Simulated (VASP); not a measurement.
Method: optB86b-vdW, VASP's PBE PAW potentials (set 64) (plane waves; VASP).

VASP ran on this input.

### POSCAR
```
PtSe2
1
    1.8909635050    -3.2752451201     0.0000000000
    1.8909635050     3.2752451201     0.0000000000
    0.0000000000     0.0000000000     4.9726590008
Pt Se
1 2
Direct
  0.0000000000   0.0000000000   0.0000000000
  0.3333330000   0.6666670000   0.2603164899
  0.6666670000   0.3333330000   0.7396835101
```

### INCAR
```
LASPH = .True.
ALGO = Normal   ! blocked Davidson
PARAM1 = 0.1234
ICHARG = 11   ! fixed density
AGGAC = 0.0
SIGMA = 0.05
NELM = 100   ! most electronic steps
PREC = Accurate
LWAVE = .False.
LREAL = .False.
PARAM2 = 1.0
LMAXMIX = 6
EDIFF = 1E-7
GGA = MK
LCHARG = .False.
SYSTEM = PtSe2
LORBIT = 11   ! lm-projected
ISMEAR = 0   ! Gaussian
LUSE_VDW = .True.
ENCUT = 520
```

**KPOINTS**
```
k-points along high-symmetry lines
10
Line-mode
Reciprocal
  0.000000   0.000000   0.000000 ! GAMMA
  0.500000  -0.000000   0.000000 ! M

  0.500000  -0.000000   0.000000 ! M
  0.333333   0.333333   0.000000 ! K

  0.333333   0.333333   0.000000 ! K
  0.000000   0.000000   0.000000 ! GAMMA

  0.000000   0.000000   0.000000 ! GAMMA
  0.000000   0.000000   0.500000 ! A

  0.000000   0.000000   0.500000 ! A
  0.500000  -0.000000   0.500000 ! L

  0.500000  -0.000000   0.500000 ! L
  0.333333   0.333333   0.500000 ! H

  0.333333   0.333333   0.500000 ! H
  0.000000   0.000000   0.500000 ! A

  0.500000  -0.000000   0.500000 ! L
  0.500000  -0.000000   0.000000 ! M

  0.333333   0.333333   0.500000 ! H
  0.333333   0.333333   0.000000 ! K
```

POTCAR, in this order: Pt Se (PBE.64 set). Program: vasp_std. Read from the step before: CHGCAR.

Output of the run:

File OUTCAR:
```
 ion  position               nearest neighbor table
   1  0.000  0.000  0.000-   2 2.54   3 2.54   3 2.54   2 2.54   3 2.54   2 2.54
   2  0.333  0.667  0.260-   1 2.54   1 2.54   1 2.54
   3  0.667  0.333  0.740-   1 2.54   1 2.54   1 2.54
  LATTYP: Found a hexagonal cell.
 ALAT       =     3.7819272301
 C/A-ratio  =     1.3148478800
 Subroutine PRICEL returns:
 Original cell was already a primitive cell.
 Subroutine GETGRP returns: Found 12 space group operations
The static configuration has the point symmetry D_3d.
The dynamic configuration has the point symmetry D_3d.
 Subroutine INISYM returns: Found 12 space group operations
   k-points           NKPTS =     90   k-points in BZ     NKDIM =     90   number of bands    NBANDS=     15
   number of dos      NEDOS =    301   number of ions     NIONS =      3
   total plane-waves  NPLWV =  31360
   dimension x,y,z NGX =    28 NGY =   28 NGZ =   40
   dimension x,y,z NGXF=    56 NGYF=   56 NGZF=   80
   ions per type =               1   2
   PREC   = accura    normal or accurate (medium, high low for compatibility)
   ISTART =      0    job   : 0-new  1-cont  2-samecut
   ICHARG =     11    charge: 1-file 2-atom 10-const
   ISPIN  =      1    spin polarized calculation?
   LNONCOLLINEAR =      F non collinear calculations
   LSORBIT =      F    spin-orbit coupling
   INIWAV =      1    electr: 0-lowe 1-rand  2-diag
   ENCUT  =  520.0 eV  38.22 Ry    6.18 a.u.   7.03  7.03  9.25*2*pi/ulx,y,z
   NELM   =    100;   NELMIN=  2; NELMDL= -5     # of ELM steps
   EDIFF  = 0.1E-06   stopping-criterion for ELM
   LREAL  =      F    real-space projection
   NLSPLINE    = F    spline interpolate recip. space projectors
   LMAXMIX     =    6 max onsite mixed and CHGCAR
   VOSKOWN=      0    Vosko Wilk Nusair interpolation
   EDIFFG = 0.1E-05   stopping-criterion for IOM
   NSW    =      0    number of steps for IOM
   NBLOCK =      1;   KBLOCK =      1    inner block; outer block
   IBRION =     -1    ionic relax: 0-MD 1-quasi-New 2-CG
   NFREE  =      0    steps in history (QN), initial steepest desc. (CG)
   ISIF   =      2    stress and relaxation
   ISYM   =      2    0-nonsym 1-usesym 2-fastsym
   TEIN   =    0.0    initial temperature
   TEBEG  =    0.0;   TEEND  =   0.0 temperature during run
   SMASS  =  -3.00    Nose mass-parameter (am)
   PSTRESS=    0.0 pullay stress
   NELECT =      22.0000    total number of electrons
   EFERMI =   0.00;   METHOD = LEGACY
   ISMEAR =     0;   SIGMA  =   0.05  broadening in eV -4-tet -1-fermi 0-gaus
   IALGO  =     38    algorithm
   LDIAG  =      T    sub-space diagonalisation (order eigenvalues)
   IMIX   =      4    mixing-type and parameters
     AMIX     =   0.40;   BMIX     =  1.00
     AMIX_MAG =   1.60;   BMIX_MAG =  1.00
     AMIN     =   0.10
   GGA     = MK    functional components
   VOSKOWN =     0    Vosko Wilk Nusair interpolation
   LHFCALC =     F    Hartree Fock is set to
   LHFONE  =     F    Hartree Fock one center treatment
   AEXX    =    0.0000 exact exchange contribution
   LUSE_VDW   =     T    switch on vdW DFT
   IVDW    =     0    specifies the selected vdW correction
   LEPSILON=     F    determine dielectric tensor
   LRPA    =     F    only Hartree local field effects (RPA)
  energy-cutoff  :      520.00
  volume of cell :       61.60
      direct lattice vectors                 reciprocal lattice vectors
     1.890963505 -3.275245120  0.000000000     0.264415468 -0.152660330  0.000000000
     1.890963505  3.275245120  0.000000000     0.264415468  0.152660330  0.000000000
     0.000000000  0.000000000  4.972659001     0.000000000  0.000000000  0.201099653
 k-point     1 :   0.0000 0.0000 0.0000  plane waves:    1645
 k-point     2 :   0.0556 0.0000 0.0000  plane waves:    1649
 k-point     3 :   0.1111 0.0000 0.0000  plane waves:    1646
 k-point     4 :   0.1667 0.0000 0.0000  plane waves:    1650
 k-point     5 :   0.2222 0.0000 0.0000  plane waves:    1654
 k-point     6 :   0.2778 0.0000 0.0000  plane waves:    1660
 k-point     7 :   0.3333 0.0000 0.0000  plane waves:    1656
...
```

**OSZICAR**
```
       N       E                     dE             d eps       ncg     rms          rms(c)
DAV:   1     0.120567509231E+03    0.12057E+03   -0.10292E+04  2700   0.129E+03
DAV:   2    -0.391697443058E+01   -0.12448E+03   -0.12163E+03  3449   0.238E+02
DAV:   3    -0.860551761733E+01   -0.46885E+01   -0.46229E+01  3302   0.478E+01
DAV:   4    -0.864490232937E+01   -0.39385E-01   -0.39357E-01  3281   0.471E+00
DAV:   5    -0.864541774622E+01   -0.51542E-03   -0.51541E-03  3423   0.521E-01
DAV:   6    -0.864543084713E+01   -0.13101E-04   -0.13101E-04  3351   0.807E-02
DAV:   7    -0.864543124341E+01   -0.39628E-06   -0.39628E-06  3450   0.134E-02
DAV:   8    -0.864543125511E+01   -0.11695E-07   -0.12515E-07  3070   0.243E-03
   1 F= -.86454313E+01 E0= -.86439660E+01  d E =-.293058E-02
```

### OUTCAR
```
 val. band max:        6.1383133275   @ k =   0.0741   0.0741   0.0000

 cond. band min:       6.1602132414   @ k =   0.3704   0.2593   0.0000



 k-point     1 :       0.0000    0.0000    0.0000
  band No.  band energies     occupation
      1      -9.2314      2.00000
      2      -6.4544      2.00000
      3      -0.7276      2.00000
      4       0.1196      2.00000
      5       0.1196      2.00000
      6       2.4559      2.00000
      7       2.4559      2.00000
      8       3.7187      2.00000
      9       5.2103      2.00000
     10       5.2104      2.00000
     11       6.8159      0.00000
     12       7.3563      0.00000
     13       7.3563      0.00000
     14       9.7334      0.00000
     15      10.0953      0.00000

 k-point     2 :       0.0556    0.0000    0.0000
  band No.  band energies     occupation
      1      -9.1990      2.00000
      2      -6.4700      2.00000
      3      -0.6866      2.00000
      4       0.1407      2.00000
      5       0.1468      2.00000
      6       2.4143      2.00000
      7       2.4318      2.00000
      8       3.6527      2.00000
      9       5.0540      2.00000
     10       5.1675      2.00000
     11       6.5761      0.00000
     12       7.3839      0.00000
     13       7.4672      0.00000
     14       9.9741      0.00000
     15      10.3051      0.00000

 k-point     3 :       0.1111    0.0000    0.0000
  band No.  band energies     occupation
      1      -9.1033      2.00000
      2      -6.5156      2.00000
      3      -0.5659      2.00000
      4       0.2020      2.00000
      5       0.2275      2.00000
      6       2.2705      2.00000
      7       2.3674      2.00000
      8       3.4490      2.00000
      9       4.7299      2.00000
     10       5.0373      2.00000
     11       6.1273      1.64808
     12       7.4702      0.00000
     13       7.5977      0.00000
     14      10.5205      0.00000
     15      10.8486      0.00000

...
```

The density is held fixed in this step, so its total energy and stress have no physical meaning. Unless said otherwise, spin-orbit coupling is left out, though it shifts the bands of the heavy elements here.

The compound is bulk PtSe2 in the 1T layered structure. It was relaxed first. It has no gap at this level: band 11 is empty at Γ and partly filled nearby. The printed band maximum and minimum are only the levels next to the Fermi level on this path, whose occupations come from the path's k-points and not from a full mesh.
